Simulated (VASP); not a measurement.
Calculation: PBE GGA, VASP's PBE PAW potentials (set 64) (plane waves; VASP).

A VASP calculation is set up with these files.

File POSCAR:
```
NbC
4.470
  0.0000000000   0.5000000000   0.5000000000
  0.5000000000   0.0000000000   0.5000000000
  0.5000000000   0.5000000000   0.0000000000
Nb C
1 1
Cart
  0.0000000000   0.0000000000   0.0000000000
  0.5000000000   0.5000000000   0.5000000000
```

**INCAR**
```
ENCUT = 520
SIGMA = 0.1   ! width (eV)
NELM = 100   ! most electronic steps
GGA = PE   ! PBE
EDIFF = 1E-6   ! SCF stop (eV)
SYSTEM = NbC
LMAXMIX = 4   ! l cut-off of mixed one-centre charges
LCHARG = F
PREC = Accurate
LASPH = T
LREAL = F   ! projection in real space or not
ALGO = Conjugate
ISIF = 2   ! forces and stress, cell fixed
ISMEAR = 1   ! Methfessel-Paxton
LWAVE = F
```

### KPOINTS
```
Regular mesh
0
gamma
 13 13 13
```

POTCAR, in this order: Nb_sv C (PBE.64 set). Program: vasp_std.

The resulting files:

**OSZICAR**
```
       N       E                     dE             d eps       ncg     rms           ort
DAV:   1     0.153125608925E+03    0.15313E+03   -0.97967E+03  1008   0.150E+03
DAV:   2    -0.142448935657E+02   -0.16737E+03   -0.16061E+03  1008   0.501E+02
DAV:   3    -0.237368279628E+02   -0.94919E+01   -0.89437E+01  1008   0.945E+01
DAV:   4    -0.242946319247E+02   -0.55780E+00   -0.55215E+00  1008   0.231E+01
DAV:   5    -0.243154785066E+02   -0.20847E-01   -0.20848E-01  1008   0.368E+00
SDA:   6    -0.116594398117E+02    0.12656E+02   -0.20848E-01  1008   0.367E+02   0.000E+00
CGA:   7    -0.191881397841E+02   -0.75287E+01   -0.75482E+01  1008   0.437E+01  -0.176E+01
CGA:   8    -0.201626062357E+02   -0.97447E+00   -0.97434E+00  1008   0.705E+00  -0.123E-01
CGA:   9    -0.204334517577E+02   -0.27085E+00   -0.27009E+00  1008   0.197E+00   0.343E-02
CGA:  10    -0.204853017289E+02   -0.51850E-01   -0.51880E-01  1008   0.706E-01  -0.688E-03
CGA:  11    -0.205183451190E+02   -0.33043E-01   -0.33046E-01  1008   0.432E-01   0.102E-04
CGA:  12    -0.205339805898E+02   -0.15635E-01   -0.15649E-01  1008   0.186E-01  -0.109E-03
CGA:  13    -0.205412857019E+02   -0.73051E-02   -0.73074E-02  1008   0.620E-02  -0.176E-04
CGA:  14    -0.205433199066E+02   -0.20342E-02   -0.20361E-02  1008   0.190E-02  -0.337E-04
CGA:  15    -0.205441217798E+02   -0.80187E-03   -0.80554E-03  1008   0.984E-03  -0.248E-04
CGA:  16    -0.205445424423E+02   -0.42066E-03   -0.41954E-03  1008   0.670E-03   0.833E-05
CGA:  17    -0.205448143192E+02   -0.27188E-03   -0.27169E-03  1008   0.449E-03   0.187E-05
CGA:  18    -0.205449440917E+02   -0.12977E-03   -0.12968E-03  1008   0.172E-03  -0.319E-05
CGA:  19    -0.205450061305E+02   -0.62039E-04   -0.62068E-04  1008   0.641E-04  -0.648E-06
CGA:  20    -0.205450299191E+02   -0.23789E-04   -0.23692E-04  1008   0.298E-04   0.185E-05
CGA:  21    -0.205450424028E+02   -0.12484E-04   -0.12302E-04  1008   0.192E-04   0.236E-05
CGA:  22    -0.205450507367E+02   -0.83340E-05   -0.82829E-05  1008   0.118E-04   0.727E-06
CGA:  23    -0.205450560013E+02   -0.52646E-05   -0.53289E-05  1008   0.671E-05  -0.676E-06
CGA:  24    -0.205450584210E+02   -0.24197E-05   -0.24204E-05  1008   0.332E-05  -0.385E-07
CGA:  25    -0.205450594560E+02   -0.10350E-05   -0.10450E-05  1008   0.158E-05   0.278E-06
CGA:  26    -0.205450600948E+02   -0.63878E-06   -0.63378E-06  1008   0.770E-06   0.223E-06
   1 F= -.20545060E+02 E0= -.20545211E+02  d E =0.453127E-03
```

### OUTCAR
```
------------------------ aborting loop because EDIFF is reached ----------------------------------------
  FORCE on cell =-STRESS in cart. coord.  units (eV):
  Direction    XX          YY          ZZ          XY          YZ          ZX
  --------------------------------------------------------------------------------------
  Total        0.3575271      0.3575271      0.3575271      0.0000000      0.0000000      0.0000000
  in kB       25.6541117     25.6541117     25.6541117      0.0000000      0.0000000      0.0000000
  external PRESSURE =      25.6541117 kB  Pullay stress =       0.0000000 kB
  volume of cell :       22.33
      direct lattice vectors                 reciprocal lattice vectors
     0.000000000  2.235000000  2.235000000    -0.223713647  0.223713647  0.223713647
     2.235000000  0.000000000  2.235000000     0.223713647 -0.223713647  0.223713647
     2.235000000  2.235000000  0.000000000     0.223713647  0.223713647 -0.223713647
  FREE ENERGIE OF THE ION-ELECTRON SYSTEM (eV)
  ---------------------------------------------------
  free  energy   TOTEN  =       -20.5450600948 eV

  energy  without entropy=      -20.5455132218  energy(sigma->0) =      -20.54521114
```
(Selected blocks of OUTCAR.)

The compound is NbC in the rock salt structure. The cell was not relaxed at this level. The run is one of a series of settings (ALGO = Conjugate against the base run), some of them coarse on purpose. The electron count is odd and the run is not spin-polarised, which forces a metal.
